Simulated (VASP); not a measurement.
A convergence study with VASP on Ti (space group no. 194 when undisturbed): a few settings are varied, all else stays as given below, so the limit is that of these other settings. One atom is moved off its site, so that forces are finite. E is VASP's energy extrapolated to zero smearing, not the free energy. The rows from SIGMA = 0.2 up had too few bands, so they show that error along with the smearing's.

```yaml
crystal:
  lattice:
    - [1.46762, -2.54200, 0.00000]
    - [1.46762, 2.54200, 0.00000]
    - [0.00000, 0.00000, 4.65660]
  atoms:
    - { symbol: Ti, position: [0.33333, 0.66667, 0.26074] }
    - { symbol: Ti, position: [0.66667, 0.33333, 0.75000] }
```

Computed with LDA (Ceperley-Alder, Perdew-Zunger), VASP's LDA PAW potentials (set 64) (plane waves; VASP). The last row used: 300 eV cut-off, 21×21×12 Γ-centred mesh, Fermi-Dirac smearing of 0.010 eV, potentials Ti_sv.

```json
[
 {"setting": "SIGMA = 1.0", "E (eV/atom)": "?", "pressure (GPa)": "?", "largest force (eV/Å)": "?", "irreducible k-points": "521"},
 {"setting": "SIGMA = 0.5", "E (eV/atom)": "-8.4869", "pressure (GPa)": "-2.37", "largest force (eV/Å)": "0.238", "irreducible k-points": "521"},
 {"setting": "SIGMA = 0.2", "E (eV/atom)": "-8.4870", "pressure (GPa)": "-7.46", "largest force (eV/Å)": "0.160", "irreducible k-points": "521"},
 {"setting": "SIGMA = 0.1", "E (eV/atom)": "-8.4949", "pressure (GPa)": "-8.24", "largest force (eV/Å)": "0.133", "irreducible k-points": "521"},
 {"setting": "SIGMA = 0.01", "E (eV/atom)": "?", "pressure (GPa)": "?", "largest force (eV/Å)": "?", "irreducible k-points": "521"}
]
```

**Question.** Some entries are withheld; supply them.

**Answer.** 
- SIGMA = 1.0, E (eV/atom): -8.7996
- SIGMA = 1.0, pressure (GPa): 6.54
- SIGMA = 1.0, largest force (eV/Å): 0.300
- SIGMA = 0.01, E (eV/atom): -8.4962
- SIGMA = 0.01, pressure (GPa): -8.41
- SIGMA = 0.01, largest force (eV/Å): 0.121

VASP warned of too few bands at SIGMA = 1.0; SIGMA = 0.5; SIGMA = 0.2.

Left out are rungs that failed or repeat a setting and relaxations that didn't move; long series are thinned to 24 rows.

The structure is a typed Ti crystal (space group no. 194). The cell was not relaxed at this level, it is distorted from the ideal structure. VASP warned that the highest band is occupied, so more bands are needed.
